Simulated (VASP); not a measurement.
A run of VASP 6.6.1 is set up as follows.

INCAR

```
  PREC = Accurate
  ENCUT = 520
  EDIFF = 1E-5
  ISMEAR = -1
  SIGMA = 0.02
  LREAL = F
  LASPH = T
  NELM = 60
  ALGO = Normal
  ISIF = 2
  LWAVE = F
  LCHARG = F
  GGA = PE
  IVDW = 12
  NBANDS = 54
  IBRION = 0
  NSW = 40
  POTIM = 2.0
  TEBEG = 300.0
  TEEND = 300.0
  ISYM = 0
  NELMIN = 4
  RANDOM_SEED = 398970 0 0
  MDALGO = 3
  LANGEVIN_GAMMA = 20
```

Contents of KPOINTS:

```
Automatic mesh
0
Gamma
  1 1 1
```

Contents of POSCAR:

```
Cl
1.0
    7.6630940000      0.0000000000      0.0000000000
    0.0000000000      7.6630940000      0.0000000000
    0.0000000000      0.0000000000      7.6630940000
Cl
12
Direct
    0.4363079100      0.3195045000      0.2235713200
    0.3578122300      0.3709085500     -0.0207512000
    0.5675090300      0.5836812800      0.6304332000
    0.4966128000      0.7405433500      0.4317881000
    0.8510246800      0.3893733700      0.9893025400
    0.9642868000      0.3502500700      0.7565195200
    0.0327191400      0.8600292500      0.6908806300
    0.0192893500      0.8657035100      0.4099758500
    0.6579980100     -0.1269236100      1.0506522300
    0.6374678700      0.0048298600      0.8234508900
    0.0278574400      0.8644854200      0.0508714400
    0.3099287200      0.8609985400      0.0688870800
```

Potentials or basis: VASP PAW PBE potentials, release 64 (Cl).

The run is started by

```sh
$ cat potpaw_PBE.64/Cl/POTCAR > POTCAR
$ mpirun -np 1 vasp_gam > vasp.out
```

Predict the dispersion energy per atom.

-0.113 eV.

Step by step:
| step | potential energy change (eV) | largest force (eV/Å) | pressure (GPa) | volume (Å³) | temperature (K) |
| --- | --- | --- | --- | --- | --- |
| 1 | 0.0000 | 0.3438 | -1.29 | 450.00 | 324 |
| 2 | 0.0159 | 0.5955 | -1.41 | 450.00 | 327 |
| 3 | 0.0368 | 0.7698 | -1.49 | 450.00 | 276 |
| 4 | 0.0589 | 0.8843 | -1.54 | 450.00 | 229 |
| 5 | 0.0779 | 0.9525 | -1.54 | 450.00 | 215 |
| 6 | 0.0919 | 0.9770 | -1.52 | 450.00 | 210 |
| 7 | 0.1030 | 1.0125 | -1.47 | 450.00 | 203 |
| 8 | 0.1087 | 1.0698 | -1.43 | 450.00 | 197 |
| 9 | 0.1105 | 1.1032 | -1.37 | 450.00 | 219 |
| 10 | 0.1067 | 1.0126 | -1.31 | 450.00 | 245 |
| 11 | 0.1034 | 0.9224 | -1.25 | 450.00 | 241 |
| 12 | 0.1010 | 0.8682 | -1.16 | 450.00 | 235 |
| 13 | 0.0975 | 0.8118 | -1.05 | 450.00 | 211 |
| 14 | 0.0989 | 0.7784 | -0.95 | 450.00 | 214 |
| 15 | 0.1009 | 0.9456 | -0.87 | 450.00 | 226 |
| 16 | 0.1032 | 1.1099 | -0.83 | 450.00 | 221 |
| 17 | 0.1034 | 1.1844 | -0.80 | 450.00 | 236 |
| 18 | 0.1054 | 1.2308 | -0.78 | 450.00 | 249 |
| 19 | 0.1098 | 1.2131 | -0.77 | 450.00 | 247 |
| 20 | 0.1157 | 1.1954 | -0.74 | 450.00 | 232 |
| 21 | 0.1211 | 1.0827 | -0.74 | 450.00 | 239 |
| 22 | 0.1239 | 0.8581 | -0.75 | 450.00 | 261 |
| 23 | 0.1306 | 0.6982 | -0.76 | 450.00 | 265 |
| 24 | 0.1417 | 0.7489 | -0.74 | 450.00 | 244 |
| 25 | 0.1553 | 0.8132 | -0.73 | 450.00 | 220 |
| 26 | 0.1681 | 0.8533 | -0.70 | 450.00 | 223 |
| 27 | 0.1818 | 0.9354 | -0.66 | 450.00 | 224 |
| 28 | 0.1953 | 1.0023 | -0.64 | 450.00 | 220 |
| 29 | 0.2083 | 1.0236 | -0.61 | 450.00 | 240 |
| 30 | 0.2226 | 1.0613 | -0.54 | 450.00 | 245 |
| 31 | 0.2344 | 1.0589 | -0.48 | 450.00 | 212 |
| 32 | 0.2393 | 0.9448 | -0.43 | 450.00 | 202 |
| 33 | 0.2425 | 0.9080 | -0.40 | 450.00 | 189 |
| 34 | 0.2352 | 0.8620 | -0.43 | 450.00 | 170 |
| 35 | 0.2333 | 0.8083 | -0.45 | 450.00 | 160 |
| 36 | 0.2370 | 0.9962 | -0.46 | 450.00 | 154 |
| 37 | 0.2413 | 1.1318 | -0.49 | 450.00 | 150 |
| 38 | 0.2461 | 1.2400 | -0.53 | 450.00 | 183 |
| 39 | 0.2472 | 1.2088 | -0.61 | 450.00 | 209 |
| 40 | 0.2475 | 1.1199 | -0.65 | 450.00 | 197 |

Caveat: the k points lie up to 0.82 Å⁻¹ apart, too coarse for converged energies, forces and pressures.

Run time: the PBE+D3(BJ) dynamics run behind this (12 atoms in its input) took 12 min of wall time on one MPI rank of Intel Xeon Platinum 8259CL (Skylake/Cascade Lake). The host was shared with other jobs.
